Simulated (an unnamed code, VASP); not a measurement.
# Ti3Al10O21 (amorphous 38TiO2-62Al2O3 (mol %)): VASP beside the unnamed code, part 2 of 2

Wanted: the spread between two codes on one cell, functional and k mesh. Of the first pair: The structure shown is the start of the unnamed-code relaxation below; VASP solves that cell, so the two are compared at the walk's first step.

VASP 6.6.1 and the unnamed code.

So far. Step 3 (VASP: single point, PBE, start cell, pair 1): The run ends at a pressure of 4.77 GPa, with forces up to 2.0 eV/Å.

## 4. Differences

Known differences besides the potentials themselves: the cutoff is 420 eV in the unnamed code and 520 eV in VASP (PREC = Accurate, projectors in real space). Total energies have different zeros and are not compared.

Forces on 10 of the 102 atoms, those with the largest forces and the largest differences (eV/Å; atoms numbered as in POSCAR):

```csv
atom,"unnamed code x, y, z","VASP x, y, z"
Ti2,"0.998, -1.191, -0.960","0.973, -1.198, -0.963"
Ti4,"-0.781, 1.005, -0.896","-0.764, 1.028, -0.886"
Ti5,"-0.349, -0.061, 0.548","-0.348, -0.100, 0.460"
Al38,"-0.523, 1.239, -0.648","-0.535, 1.231, -0.652"
O49,"0.578, 0.437, -0.873","0.568, 0.486, -0.951"
O78,"-1.409, -0.263, 0.033","-1.473, -0.301, 0.056"
O80,"1.393, 0.965, 0.250","1.421, 0.967, 0.266"
O81,"0.632, 0.009, -1.730","0.656, 0.015, -1.773"
O84,"0.654, -0.477, -1.885","0.611, -0.475, -1.813"
O100,"0.149, -0.278, -0.406","0.191, -0.344, -0.464"
```

The forces differ by 25 meV/Å r.m.s., which is 4.7 % of the r.m.s. force of 0.537 eV/Å (both taken over all components).

## 5. The unnamed code: relaxation, PBE

This run makes the geometry at which the two programs are then compared. The cell compared in this pair holds 1165.58 Å³, against 1168.87 Å³ for the pair before.

The structure compared here is the end of the unnamed-code relaxation.

This is the run of step 2 again, met here at its other cell.

## 6. VASP: single point, PBE, relaxed cell, pair 2

The same cell, functional, mesh and smearing now go to VASP, with its own data sets.

INCAR reads:

```
SYSTEM = Ti3Al10O21
PREC = Accurate
ENCUT = 600
EDIFF = 1E-06
NELM = 120
ISMEAR = -1
SIGMA = 0.025
LREAL = Auto
ALGO = Normal
GGA = PE
NBANDS = 360
LASPH = .TRUE.
LORBIT = 11
LWAVE = .FALSE.
LCHARG = .FALSE.
ISIF = 2
GGA_COMPAT = .FALSE.
EFERMI = MIDGAP
NCORE = 2
```

POSCAR reads:

```
Ti3Al10O21
1.0
   10.4902610000     -0.1852490000      0.0342080000
   -0.1852490000     10.8146170000     -0.1174430000
    0.0342080000     -0.1174430000     10.2786190000
Ti Al O
9 30 63
Direct
    0.5253700000      0.2508100000      0.3056600000
    0.6150800000      0.5429800000      0.8062900000
    0.6352600000      0.0791800000      0.7994100000
    0.5033700000      0.3535200000      0.6038000000
    0.2014300000      0.6922400000      0.6727000000
    0.8715000000      0.9777900000      0.5823200000
    0.8303100000      0.5276200000      0.5287100000
    0.4778200000      0.8374300000      0.8292600000
    0.1089200000      0.1364600000      0.0946900000
    0.1088900000      0.4227800000      0.6192600000
    0.3415900000      0.4424100000      0.1070000000
    0.5986400000      0.9419800000      0.2134200000
    0.8147600000      0.3135000000      0.8400000000
    0.2359500000      0.2156700000      0.4670600000
    0.8122900000      0.3848000000      0.2412500000
    0.8801100000      0.9079600000      0.1071500000
    0.0751100000      0.4466900000      0.0172200000
    0.7974100000      0.8064800000      0.8258300000
    0.2908000000      0.3975100000      0.8082400000
    0.8333100000      0.5382700000      0.9763100000
    0.0543400000      0.7549000000      0.9605400000
    0.1129200000      0.3666300000      0.2865900000
    0.5785300000      0.9049000000      0.5310500000
    0.7174400000      0.7466000000      0.3049200000
    0.4848000000      0.6371500000      0.4844500000
    0.4729700000      0.7110400000      0.0672100000
    0.2666400000      0.9437000000      0.6129100000
    0.2899900000      0.8862000000      0.1328600000
    0.9460900000      0.6296300000      0.2389300000
    0.0976500000      0.1440000000      0.7714500000
[... 66 atom lines left out ...]
    0.6327400000      0.3847300000      0.2594800000
    0.6885100000      0.0153700000      0.6188900000
    0.9121000000      0.8458100000      0.9490400000
    0.6069000000      0.1275000000      0.2397500000
    0.2073600000      0.0567700000      0.4941500000
    0.5939000000      0.6295500000      0.3478400000
```

KPOINTS reads:

```
Automatic mesh
0
Gamma
1 1 1
0 0 0
```

PAW data sets: Ti_sv, Al and O (PBE family, release 64).

On the command line:

```console
mpirun -np 8 vasp_gam
```

Numbers of over 12 decimals in the logs are rounded to 6 here.

The program printed:

```text
[... set-up lines as in an earlier step ...]
 entering main loop
       N       E                     dE             d eps       ncg     rms          rms(c)
DAV:   1     0.814949629287E+04    0.81495E+04   -0.35065E+05   720   0.192E+03
DAV:   2     0.451700888460E+03   -0.76978E+04   -0.71567E+04   800   0.506E+02
DAV:   3    -0.846190918704E+03   -0.12979E+04   -0.12691E+04   808   0.212E+02
DAV:   4    -0.941195516335E+03   -0.95005E+02   -0.94587E+02  1016   0.595E+01
[...]
DAV:  18    -0.789652446582E+03   -0.68939E-06   -0.47914E-05  1024   0.191E-02    0.147E-02
DAV:  19    -0.789652446433E+03    0.14861E-06   -0.15794E-05   872   0.113E-02    0.628E-03
DAV:  20    -0.789652446907E+03   -0.47336E-06   -0.52606E-06   792   0.700E-03
   1 F= -.78965245E+03 E0= -.78965245E+03  d E =-.460601E-20
```

From OUTCAR (step 6):

```text
  FREE ENERGIE OF THE ION-ELECTRON SYSTEM (eV)
  ---------------------------------------------------
  free  energy   TOTEN  =      -789.6524469067 eV

  energy  without entropy=     -789.6524469067  energy(sigma->0) =     -789.65244691

[... 1 part as in an earlier step ...]
```

The run ends at a pressure of -0.14 GPa, with forces up to 0.14 eV/Å.

## 7. Differences

What differs besides the data sets and the points named for the pairs above, as far as they apply: the cutoff is 420 eV in the unnamed code and 600 eV in VASP (PREC = Accurate, projectors in real space). Total energies have different zeros and are not compared.

The two programs side by side:

```csv
quantity,unnamed code,VASP,difference
pressure (GPa),-0.02,-0.14,+0.13
gap on the k mesh (eV),2.414,2.385,+0.029
```

Forces on 7 of the 102 atoms, those with the largest forces and the largest differences (eV/Å; atoms numbered as in POSCAR):

```csv
atom,"unnamed code x, y, z","VASP x, y, z"
Ti1,"0.003, -0.004, -0.020","-0.066, 0.086, 0.016"
Ti4,"-0.014, -0.010, 0.037","0.044, -0.054, 0.105"
Ti5,"0.008, 0.000, -0.013","0.035, -0.058, -0.116"
O84,"-0.007, 0.000, 0.008","-0.076, 0.010, 0.105"
O90,"-0.001, 0.000, 0.007","-0.050, 0.015, 0.108"
O95,"-0.002, 0.018, -0.011","-0.024, 0.114, -0.081"
O100,"-0.002, 0.002, 0.001","0.062, -0.109, -0.058"
```

The forces differ by 29 meV/Å r.m.s., where the r.m.s. force is 0.005 eV/Å in the unnamed code and 0.030 eV/Å in VASP: the atoms lie near their places of rest in the unnamed code, so a percentage would say little (all taken over all components). A gap on the mesh is an upper bound, since the band edges may lie between its points.

## 8. Summary of results

```yaml
r_m_s_force_difference_single_point_pbe_start_cell_pair_1: 4.7 % of the r.m.s. force
r_m_s_force_difference_single_point_pbe_relaxed_cell_pair_2: 29 meV/Å
```

**Reading.** The r.m.s. force difference is 29 meV/Å (single point, PBE, relaxed cell, pair 2), beyond the 12 meV/Å picked in this series as the mark of a large difference. What causes the difference of the single point, PBE, start cell, pair 1 pair stays open here. What causes the difference of the single point, PBE, relaxed cell, pair 2 pair stays open here. How closely two codes agree says nothing of how well the functional describes the real material.

[Lines on the potential files, build, host, timing and source positions are cut from VASP's logs without a mark.]

[Logs are printed without paths, hosts, clocks, repeated set-up lines and the standing remarks that a program may print on its own settings, such as how far it seeks lower states.]

[Hosts, paths, dates, database ids (printed as entryN), source tags and the programs' standing remarks are cut or masked in the printed files.]

[VASP runs that did not converge can be left out without a line of their own.]
